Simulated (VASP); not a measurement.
Calculation: PBEsol GGA, VASP's PBE PAW potentials (set 64) (plane waves; VASP).

A VASP calculation is set up with these files.

INCAR:
```
# general
SYSTEM  = CdAs2
PREC    = Accurate
ENCUT   = 400
LREAL   = .FALSE.
LASPH   = .TRUE.
ICHARG  = 11

# electronic loop
EDIFF   = 1E-7
NELM    = 100
ALGO    = Normal
LMAXMIX = 4

# smearing
ISMEAR  = 0
SIGMA   = 0.05

# functional
GGA     = PS

# output
LWAVE   = .FALSE.
LCHARG  = .FALSE.
LORBIT  = 11
```

**KPOINTS**
```
k-points along high-symmetry lines
11
Line-mode
Reciprocal
  0.000000   0.000000   0.000000 ! GAMMA
  0.000000   0.000000   0.500000 ! X

  0.000000   0.000000   0.500000 ! X
 -0.500000   0.500000   0.500000 ! M

 -0.500000   0.500000   0.500000 ! M
  0.000000   0.000000   0.000000 ! GAMMA

  0.000000   0.000000   0.000000 ! GAMMA
  0.336407   0.336407  -0.336407 ! Z

 -0.336407   0.663593   0.336407 ! Z_0
 -0.500000   0.500000   0.500000 ! M

  0.000000   0.000000   0.500000 ! X
  0.250000   0.250000   0.250000 ! P

  0.250000   0.250000   0.250000 ! P
  0.000000   0.500000   0.000000 ! N

  0.000000   0.500000   0.000000 ! N
  0.000000   0.000000   0.000000 ! GAMMA
```

File POSCAR:
```
CdAs2
1
   -3.9779663958     3.9779663958     2.3296482318
    3.9779663958    -3.9779663958     2.3296482318
    3.9779663958     3.9779663958    -2.3296482318
Cd As
2 4
Direct
  0.7500000000   0.2500000000   0.5000000000
  0.0000000000   0.0000000000   0.0000000000
  0.3750000000   0.5667395444   0.6917395444
  0.3167395444   0.1250000000   0.6917395444
  0.8750000000   0.6832604556   0.3082604556
  0.4332604556   0.6250000000   0.3082604556
```

POTCAR, in this order: Cd As (PBE.64 set). Program: vasp_std. Read from the step before: CHGCAR.

The run wrote:

OSZICAR:
```
       N       E                     dE             d eps       ncg     rms          rms(c)
DAV:   1     0.230154679445E+03    0.23015E+03   -0.17959E+04  4616   0.122E+03
DAV:   2    -0.887632217257E+01   -0.23903E+03   -0.23531E+03  5288   0.304E+02
DAV:   3    -0.217617512847E+02   -0.12885E+02   -0.12732E+02  5322   0.692E+01
DAV:   4    -0.219265007674E+02   -0.16475E+00   -0.16428E+00  5604   0.671E+00
DAV:   5    -0.219283631000E+02   -0.18623E-02   -0.18611E-02  5632   0.674E-01
DAV:   6    -0.219283913229E+02   -0.28223E-04   -0.28221E-04  5680   0.830E-02
DAV:   7    -0.219283921486E+02   -0.82572E-06   -0.82564E-06  5604   0.127E-02
DAV:   8    -0.219283921812E+02   -0.32540E-07   -0.32668E-07  5466   0.216E-03
   1 F= -.21928392E+02 E0= -.21928392E+02  d E =-.846245E-06
```

File OUTCAR:
```
 val. band max:        2.6217817943   @ k =  -0.5000   0.5000   0.5000

 cond. band min:       2.9030473708   @ k =   0.0000   0.0000   0.0000



 k-point     1 :       0.0000    0.0000    0.0000
  band No.  band energies     occupation
      1     -10.6738      2.00000
      2      -7.8905      2.00000
      3      -7.8905      2.00000
      4      -6.1365      2.00000
      5      -5.8272      2.00000
      6      -5.7815      2.00000
      7      -5.7815      2.00000
      8      -5.6882      2.00000
      9      -5.5844      2.00000
     10      -5.5280      2.00000
     11      -5.5219      2.00000
     12      -5.4285      2.00000
     13      -5.4285      2.00000
     14      -3.9457      2.00000
     15      -2.6804      2.00000
     16      -1.5208      2.00000
     17       0.1007      2.00000
     18       0.1007      2.00000
     19       0.5724      2.00000
     20       0.6372      2.00000
     21       1.7213      2.00000
     22       1.7213      2.00000
     23       2.9030      0.00006
     24       5.5204      0.00000
     25       5.8073      0.00000
     26       5.8073      0.00000

 k-point     2 :       0.0000    0.0000    0.0500
  band No.  band energies     occupation
      1     -10.6681      2.00000
      2      -7.9078      2.00000
      3      -7.8877      2.00000
      4      -6.1397      2.00000
      5      -5.8273      2.00000
      6      -5.7826      2.00000
      7      -5.7782      2.00000
      8      -5.6877      2.00000
      9      -5.5894      2.00000
     10      -5.5306      2.00000
     11      -5.5218      2.00000
     12      -5.4285      2.00000
     13      -5.4227      2.00000
     14      -3.9522      2.00000
     15      -2.6638      2.00000
     16      -1.5106      2.00000
     17       0.0940      2.00000
     18       0.1144      2.00000
     19       0.5803      2.00000
     20       0.6446      2.00000
     21       1.7014      2.00000
     22       1.7088      2.00000
     23       2.9317      0.00000
...
```

The density is held fixed in this step, so its total energy and stress have no physical meaning.

The structure comes from a computed database's CdAs2 entry (I4_122); how it stands against other phases isn't given here. It was relaxed first.
